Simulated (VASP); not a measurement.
Four VASP jobs (plane waves, PAW):

A. Mg$_{2}$Si (antifluorite), 3 atoms, LDA, static run, 520 eV, 7×7×7 Γ-centred mesh
B. KBr (rock salt), 2 atoms, optB86b-vdW, static run, 520 eV, 7×7×7 Γ-centred mesh
C. InAs (relaxed from the WC structure, space group P-6m2), 2 atoms, r2SCAN, static run, 400 eV, 12×12×12 Γ-centred mesh
D. CuI (relaxed from the WC structure, space group P-6m2), 2 atoms, r2SCAN+SOC, static run, 400 eV, 7×7×7 Γ-centred mesh

The timings are rough (shared machines, no repeats); factors under 2 mean little.

Q: Order them by core time, cheapest first.

A: A (10 core-seconds), B (60 core-seconds), C (9 core-minutes), D (30 core-minutes)
